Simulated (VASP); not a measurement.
# WS2 in VASP: further runs

The runs below take WS2 through single point, with PBEsol.

All numbers are computed with VASP 6.6.1; they aren't measurements. Logs are shortened: lines on timing, memory, paths and dates and some standing lists are left out, and cuts for length are marked.

## (1) The cell of the first run

The cell holds a slab with vacuum, 3 atoms: a = 3.146 Å, b = 3.146 Å, c = 11.200 Å, α = 90.00°, β = 90.00°, γ = 120.00°.

## (2) Single point, PBEsol

INCAR

```
SYSTEM = WS2
PREC     = Accurate       ! precision mode
ENCUT    = 520            ! plane-wave cutoff, eV
EDIFF    = 1E-6           ! SCF threshold, eV
ISMEAR   = 0              ! smearing method
SIGMA    = 0.01           ! smearing width, eV
LREAL    = .False.        ! projectors in reciprocal space
LASPH    = .True.         ! aspherical terms in the spheres
NELM     = 100            ! most SCF steps
ALGO     = Normal         ! electronic algorithm
ISIF     = 2              ! what is computed and relaxed
LWAVE    = .False.        ! write WAVECAR
LCHARG   = .False.        ! write CHGCAR
GGA      = PS             ! functional
NBANDS   = 20             ! bands
LUSENCCL = .False.
```

KPOINTS

```
Automatic mesh
0
Gamma
  6 6 1
  0 0 0
```

POSCAR

```
WS2
1.0
    3.1458833179      0.0000000000      0.0000000000
   -1.5729416589      2.7244148706      0.0000000000
    0.0000000000      0.0000000000     11.2000000000
W S
1 2
Direct
    0.3333333333      0.6666666667      0.5000000000
    0.6666666667      0.3333333333      0.6399179766
    0.6666666667      0.3333333333      0.3600820234
```

Potentials or basis: VASP PAW PBE potentials, release 64 (W_sv, S).

Started as:

```sh
$ cat potpaw_PBE.64/W_sv/POTCAR potpaw_PBE.64/S/POTCAR > POTCAR
$ mpirun -np 1 vasp_std > vasp.out
```

OUTCAR:

```text
SYSTEM = WS2
   PREC = Accurate
   ENCUT = 520
   EDIFF = 1E-6
   ISMEAR = 0
   LREAL = .False.
   LASPH = .True.
   NELM = 100
   ISIF = 2
   GGA = PS

 ion  position               nearest neighbor table
   1  0.333  0.667  0.500-   2 2.40   3 2.40   2 2.40   3 2.40   2 2.40   3 2.40
   2  0.667  0.333  0.640-   1 2.40   1 2.40   1 2.40
   3  0.667  0.333  0.360-   1 2.40   1 2.40   1 2.40

  LATTYP: Found a hexagonal cell.
 ALAT       =     3.1458833179
 C/A-ratio  =     3.5602083320

  Lattice vectors:

 A1 = (   3.1458833179,   0.0000000000,   0.0000000000)
 A2 = (  -1.5729416589,   2.7244148706,   0.0000000000)
 A3 = (   0.0000000000,   0.0000000000,  11.2000000000)

Analysis of symmetry for initial positions (statically):
=====================================================================
 Subroutine PRICEL returns:
 Original cell was already a primitive cell.

 Routine SETGRP: Setting up the symmetry group for a
 hexagonal supercell.

 Subroutine GETGRP returns: Found 12 space group operations
 (whereof 12 operations were pure point group operations)
 out of a pool of 24 trial point group operations.

The static configuration has the point symmetry D_3h.

Analysis of symmetry for dynamics (positions and initial velocities):
=====================================================================
 Subroutine PRICEL returns:
 Original cell was already a primitive cell.

 Routine SETGRP: Setting up the symmetry group for a
 hexagonal supercell.

 Subroutine GETGRP returns: Found 12 space group operations
 (whereof 12 operations were pure point group operations)
 out of a pool of 24 trial point group operations.

The dynamic configuration has the point symmetry D_3h.

 Subroutine INISYM returns: Found 12 space group operations
 (whereof 12 operations are pure point group operations),
 and found     1 'primitive' translations

----------------------------------------------------------------------------------------

                                     Primitive cell

  volume of cell :      95.9917

  direct lattice vectors                    reciprocal lattice vectors
     3.145883318  0.000000000  0.000000000     0.317875744  0.183525646 -0.000000000
    -1.572941659  2.724414871  0.000000000     0.000000000  0.367051293  0.000000000
     0.000000000  0.000000000 11.200000000     0.000000000 -0.000000000  0.089285714

  length of vectors
     3.145883318  3.145883318 11.200000000     0.367051293  0.367051293  0.089285714

  position of ions in fractional coordinates (direct lattice)
     0.333333333  0.666666667  0.500000000
     0.666666667  0.333333333  0.639917977
     0.666666667  0.333333333  0.360082023

  ion indices of the primitive-cell ions
   primitive index   ion index
                 1           1
                 2           2
                 3           3

----------------------------------------------------------------------------------------

 KPOINTS: Automatic mesh

Automatic generation of k-mesh.
 Grid dimensions read from file:
 generate k-points for:    6    6    1

 Generating k-lattice:

  Cartesian coordinates                     Fractional coordinates (reciprocal lattice)
     0.052979291  0.030587608 -0.000000000     0.166666667  0.000000000  0.000000000
     0.000000000  0.061175215  0.000000000     0.000000000  0.166666667  0.000000000
     0.000000000 -0.000000000  0.089285714     0.000000000  0.000000000  1.000000000

  Length of vectors
     0.061175215  0.061175215  0.089285714

  Shift w.r.t. Gamma in fractional coordinates (k-lattice)
     0.000000000  0.000000000  0.000000000

 Subroutine IBZKPT returns following result:
 ===========================================

 Found      7 irreducible k-points:

 Following reciprocal coordinates:
            Coordinates               Weight
  0.000000  0.000000  0.000000      1.000000
  0.166667  0.000000  0.000000      6.000000
  0.333333  0.000000  0.000000      6.000000
  0.500000  0.000000  0.000000      3.000000
  0.166667  0.166667  0.000000      6.000000
  0.333333  0.166667  0.000000     12.000000
  0.333333  0.333333  0.000000      2.000000
   k-points           NKPTS =      7   k-points in BZ     NKDIM =      7   number of bands    NBANDS=     20
   number of dos      NEDOS =    301   number of ions     NIONS =      3
   total plane-waves  NPLWV =  48384
   dimension x,y,z NGX =    24 NGY =   24 NGZ =   84
   dimension x,y,z NGXF=    48 NGYF=   48 NGZF=  168
   ions per type =               1   2
   NGX,Y,Z   is equivalent  to a cutoff of  12.68, 12.68, 12.47 a.u.
   NGXF,Y,Z  is equivalent  to a cutoff of  25.37, 25.37, 24.94 a.u.
 SYSTEM =  WS2
   PREC   = accura    normal or accurate (medium, high low for compatibility)
   ISTART =      0    job   : 0-new  1-cont  2-samecut
   ICHARG =      2    charge: 1-file 2-atom 10-const
   ISPIN  =      1    spin polarized calculation?
   LNONCOLLINEAR =      F non collinear calculations
   LSORBIT =      F    spin-orbit coupling
   LASPH  =      T    aspherical Exc in radial PAW
   ENCUT  =  520.0 eV  38.22 Ry    6.18 a.u.   5.85  5.85 20.82*2*pi/ulx,y,z
   NELM   =    100;   NELMIN=  2; NELMDL= -5     # of ELM steps
   EDIFF  = 0.1E-05   stopping-criterion for ELM
   LREAL  =      F    real-space projection
   EDIFFG = 0.1E-04   stopping-criterion for IOM
   NSW    =      0    number of steps for IOM
   IBRION =     -1    ionic relax: 0-MD 1-quasi-New 2-CG
   NFREE  =      0    steps in history (QN), initial steepest desc. (CG)
   ISIF   =      2    stress and relaxation
   ISYM   =      2    0-nonsym 1-usesym 2-fastsym
   POTIM  = 0.5000    time-step for ionic-motion
   TEBEG  =    0.0;   TEEND  =   0.0 temperature during run
   PSTRESS=    0.0 pullay stress
   NELECT =      26.0000    total number of electrons
   NUPDOWN=      -1.0000    fix difference up-down
   EMIN   =  10.00;   EMAX   =-10.00  energy-range for DOS
   EFERMI =   0.00;   METHOD = LEGACY
   ISMEAR =     0;   SIGMA  =   0.01  broadening in eV -4-tet -1-fermi 0-gaus
   EFERMI_NEDOS =   21; number of points for ismear=-14 and -15
   IALGO  =     38    algorithm
   IMIX   =      4    mixing-type and parameters
     AMIX     =   0.40;   BMIX     =  1.00
     AMIX_MAG =   1.60;   BMIX_MAG =  1.00
  volume/ion in A,a.u.               =      32.00       215.93
  Fermi-wavevector in a.u.,A,eV,Ry     =   1.059224  2.001644 15.265143  1.121956
  Thomas-Fermi vector in A             =   2.194562
   LORBIT       =      0    0 simple, 1 ext, 2 COOP (PROOUT), +10 PAW based schemes
   GGA     = PS    functional components
   LHFCALC =     F    Hartree Fock is set to
   AEXX    =    0.0000 exact exchange contribution
   IVDW    =     0    specifies the selected vdW correction
   LEPSILON=     F    determine dielectric tensor
   LRPA    =     F    only Hartree local field effects (RPA)
 non-spin polarized calculation
 Gauss-broadening in eV      SIGMA  =   0.01
  energy-cutoff  :      520.00
  volume of cell :       95.99
 maximum number of plane-waves:      2596
 NGX is ok and might be reduce to    24
   NGX = 11   NGY = 11   NGZ = 41

 number of electron      25.9999996 magnetization

 Free energy of the ion-electron system (eV)
  ---------------------------------------------------
  ext. energy  EPLUGINS =         0.00000000
  ---------------------------------------------------
  free energy    TOTEN  =       -25.24717259 eV

  energy without entropy =      -25.24717259  energy(sigma->0) =      -25.24717259

 E-fermi :   1.4243     XC(G=0):  -6.8703

 val. band max:        1.1983006541   @ k =   0.3333   0.3333   0.0000
 cond. band min:       3.1377058324   @ k =   0.3333   0.3333   0.0000
 fundamental gap:      1.9394051783
 Fermi energy:         1.4242941073

 k-point     1 :       0.0000    0.0000    0.0000
  band No.  band energies     occupation
      1     -72.7076      2.00000
      2     -36.9885      2.00000
      3     -36.7903      2.00000
      4     -36.7903      2.00000
      5     -13.6935      2.00000
      6     -12.0010      2.00000
[... 12 lines left out ...]
     19       6.9026      0.00000
     20       7.9566      0.00000

 k-point     2 :       0.1667    0.0000    0.0000
  band No.  band energies     occupation
      1     -72.7026      2.00000
      2     -36.9709      2.00000
      3     -36.8873      2.00000
      4     -36.8128      2.00000
      5     -13.2269      2.00000
      6     -11.8294      2.00000
[... 12 lines left out ...]
     19       8.4256      0.00000
     20       8.5215      0.00000

 k-point     3 :       0.3333    0.0000    0.0000
  band No.  band energies     occupation
      1     -72.6926      2.00000
      2     -37.0766      2.00000
      3     -36.9353      2.00000
      4     -36.8575      2.00000
      5     -12.1266      2.00000
      6     -11.4358      2.00000
[... 12 lines left out ...]
     19       8.4573      0.00000
     20       8.8288      0.00000

 k-point     4 :       0.5000    0.0000    0.0000
  band No.  band energies     occupation
      1     -72.6876      2.00000
      2     -37.1691      2.00000
      3     -36.9175      2.00000
      4     -36.8797      2.00000
      5     -11.4228      2.00000
      6     -11.2036      2.00000
[... 12 lines left out ...]
     19       8.8485      0.00000
     20       9.0954      0.00000

 k-point     5 :       0.1667    0.1667    0.0000
  band No.  band energies     occupation
      1     -72.6951      2.00000
      2     -37.0120      2.00000
      3     -36.9442      2.00000
      4     -36.8647      2.00000
      5     -12.4329      2.00000
      6     -11.5378      2.00000
[... 12 lines left out ...]
     19       9.1593      0.00000
     20       9.3547      0.00000

 k-point     6 :       0.3333    0.1667    0.0000
  band No.  band energies     occupation
      1     -72.6876      2.00000
      2     -37.1219      2.00000
      3     -36.9289      2.00000
      4     -36.9175      2.00000
      5     -11.4488      2.00000
      6     -11.1819      2.00000
[... 12 lines left out ...]
     19       9.3802      0.00000
     20       9.9221      0.00000

 k-point     7 :       0.3333    0.3333    0.0000
  band No.  band energies     occupation
      1     -72.6851      2.00000
      2     -37.0738      2.00000
      3     -37.0362      2.00000
      4     -36.9086      2.00000
      5     -11.0775      2.00000
      6     -11.0198      2.00000
[... 12 lines left out ...]
     19       8.3851      0.00000
     20      10.6257      0.00000

------------------------ aborting loop because EDIFF is reached ----------------------------------------

  FORCE on cell =-STRESS in cart. coord.  units (eV):
  Direction    XX          YY          ZZ          XY          YZ          ZX
  --------------------------------------------------------------------------------------
  -------------------------------------------------------------------------------------
  Total        0.0259485      0.0259485      0.0378267      0.0000000      0.0000000      0.0000000
  in kB        0.4331004      0.4331004      0.6313565      0.0000000      0.0000000      0.0000000
  external PRESSURE =       0.4991858 kB  Pullay stress =       0.0000000 kB

 VOLUME and BASIS-vectors are now :
 -----------------------------------------------------------------------------
  energy-cutoff  :      520.00
  volume of cell :       95.99
      direct lattice vectors                 reciprocal lattice vectors
     3.145883318  0.000000000  0.000000000     0.317875744  0.183525646 -0.000000000
    -1.572941659  2.724414871  0.000000000     0.000000000  0.367051293  0.000000000
     0.000000000  0.000000000 11.200000000     0.000000000 -0.000000000  0.089285714

 POSITION                                       TOTAL-FORCE (eV/Angst)
 -----------------------------------------------------------------------------------
     -0.00000      1.81628      5.60000        -0.000000      0.000000      0.000000
      1.57294      0.90814      7.16708         0.000000     -0.000000      0.019710
      1.57294      0.90814      4.03292         0.000000      0.000000     -0.019710
 -----------------------------------------------------------------------------------
    total drift:                                0.000000     -0.000000     -0.000000

  FREE ENERGIE OF THE ION-ELECTRON SYSTEM (eV)
  ---------------------------------------------------
  free  energy   TOTEN  =       -25.2471725944 eV

  energy  without entropy=      -25.2471725944  energy(sigma->0) =      -25.24717259
```

Wall time 10 s (1 × NVIDIA H100 80GB with 1 thread of Intel Xeon Platinum 8481C at 2.70GHz (Sapphire Rapids), shared host); peak memory 1.2 GiB.

What came out:

| Item | Value |
| --- | --- |
| Free energy | -25.2472 eV |
| Largest force | 0.020 eV/Å |
| Band gap on the k mesh | 1.94 eV, direct |

Forces on the atoms (eV/Å):
```
W    0.000  0.000  0.000
S    0.000  0.000  0.020
S    0.000  0.000 -0.020
```

Caveat: the PAW data sets were made with another functional, which shifts forces and pressure a little; spin-orbit coupling is left out, which moves the levels of the heavy elements.

## (3) Single point, PBEsol

This run uses another cell than the first one, of 46.28 Å³/atom, 1.446 times its volume.

INCAR

```
SYSTEM = WS2
  PREC = Accurate
  ENCUT = 520
  EDIFF = 1E-6
  ISMEAR = 0
  SIGMA = 0.01
  LREAL = .False.
  LASPH = .True.
  NELM = 80
  ALGO = Normal
  ISIF = 2
  LWAVE = .False.
  LCHARG = .False.
  GGA = PS
  NBANDS = 20
  LUSENCCL = .False.
```

KPOINTS is that of step 2.

POSCAR

```
WS2
1.0
    3.1458833179      0.0000000000      0.0000000000
   -1.5729416589      2.7244148706      0.0000000000
    0.0000000000      0.0000000000     16.2000000000
W S
1 2
Direct
    0.3333333333      0.6666666667      0.5000000000
    0.6666666667      0.3333333333      0.5967334159
    0.6666666667      0.3333333333      0.4032665841
```

Potentials or basis: VASP PAW PBE potentials, release 64 (W_sv, S).

Started as:

```sh
$ cat potpaw_PBE.64/W_sv/POTCAR potpaw_PBE.64/S/POTCAR > POTCAR
$ mpirun -np 1 vasp_std > vasp.out
```

OUTCAR:

```text
SYSTEM = WS2
   PREC = Accurate
   ENCUT = 520
   EDIFF = 1E-6
   ISMEAR = 0
   LREAL = .False.
   LASPH = .True.
   NELM = 80
   ISIF = 2
   GGA = PS

 ion  position               nearest neighbor table
   1  0.333  0.667  0.500-   2 2.40   3 2.40   2 2.40   3 2.40   2 2.40   3 2.40
   2  0.667  0.333  0.597-   1 2.40   1 2.40   1 2.40
   3  0.667  0.333  0.403-   1 2.40   1 2.40   1 2.40

  LATTYP: Found a hexagonal cell.
 ALAT       =     3.1458833179
 C/A-ratio  =     5.1495870517

  Lattice vectors:
[... 333 lines left out ...]

  FORCE on cell =-STRESS in cart. coord.  units (eV):
  Direction    XX          YY          ZZ          XY          YZ          ZX
  --------------------------------------------------------------------------------------
  -------------------------------------------------------------------------------------
  Total        0.0306691      0.0306691      0.0335516      0.0000000      0.0000000     -0.0000000
  in kB        0.3539005      0.3539005      0.3871618      0.0000000      0.0000000     -0.0000000
  external PRESSURE =       0.3649876 kB  Pullay stress =       0.0000000 kB

 VOLUME and BASIS-vectors are now :
 -----------------------------------------------------------------------------
  energy-cutoff  :      520.00
  volume of cell :      138.85
      direct lattice vectors                 reciprocal lattice vectors
     3.145883318  0.000000000  0.000000000     0.317875744  0.183525646 -0.000000000
    -1.572941659  2.724414871  0.000000000     0.000000000  0.367051293  0.000000000
     0.000000000  0.000000000 16.200000000     0.000000000 -0.000000000  0.061728395

 POSITION                                       TOTAL-FORCE (eV/Angst)
 -----------------------------------------------------------------------------------
     -0.00000      1.81628      8.10000         0.000000     -0.000000      0.000000
      1.57294      0.90814      9.66708        -0.000000      0.000000      0.020128
      1.57294      0.90814      6.53292        -0.000000      0.000000     -0.020128
 -----------------------------------------------------------------------------------
    total drift:                                0.000000     -0.000000     -0.000000

  FREE ENERGIE OF THE ION-ELECTRON SYSTEM (eV)
  ---------------------------------------------------
  free  energy   TOTEN  =       -25.2462995029 eV

  energy  without entropy=      -25.2462995029  energy(sigma->0) =      -25.24629950
```

OSZICAR:

```text
N       E                     dE             d eps       ncg     rms          rms(c)
[... 13 lines left out ...]
DAV:  14    -0.252460925944E+02   -0.45775E-04   -0.47957E-05   348   0.308E-02    0.181E-02
DAV:  15    -0.252461512687E+02   -0.58674E-04   -0.23040E-05   316   0.252E-02    0.112E-02
DAV:  16    -0.252462199381E+02   -0.68669E-04   -0.11589E-05   344   0.133E-02    0.141E-02
DAV:  17    -0.252462519802E+02   -0.32042E-04   -0.30107E-06   316   0.822E-03    0.550E-03
DAV:  18    -0.252462902768E+02   -0.38297E-04   -0.27416E-06   292   0.531E-03    0.255E-03
DAV:  19    -0.252462975659E+02   -0.72891E-05   -0.43128E-07   304   0.226E-03    0.207E-03
DAV:  20    -0.252462989978E+02   -0.14320E-05   -0.46401E-08   240   0.903E-04    0.720E-04
DAV:  21    -0.252462995029E+02   -0.50510E-06   -0.25145E-08   212   0.706E-04
   1 F= -.25246300E+02 E0= -.25246300E+02  d E =-.713942-139
```

It took 13 s on 1 × NVIDIA H100 80GB with 1 thread of Intel Xeon Platinum 8481C at 2.70GHz (Sapphire Rapids), shared host; peak memory 1.2 GiB.

What came out:

```
Free energy            : -25.2463 eV
Largest force          : 0.020 eV/Å
Band gap on the k mesh : 1.94 eV, direct
```

Forces on the atoms (eV/Å):
```
W    0.000  0.000  0.000
S    0.000  0.000  0.020
S    0.000  0.000 -0.020
```

Caveat: the PAW data sets were made with another functional, which shifts forces and pressure a little; spin-orbit coupling is left out, which moves the levels of the heavy elements.
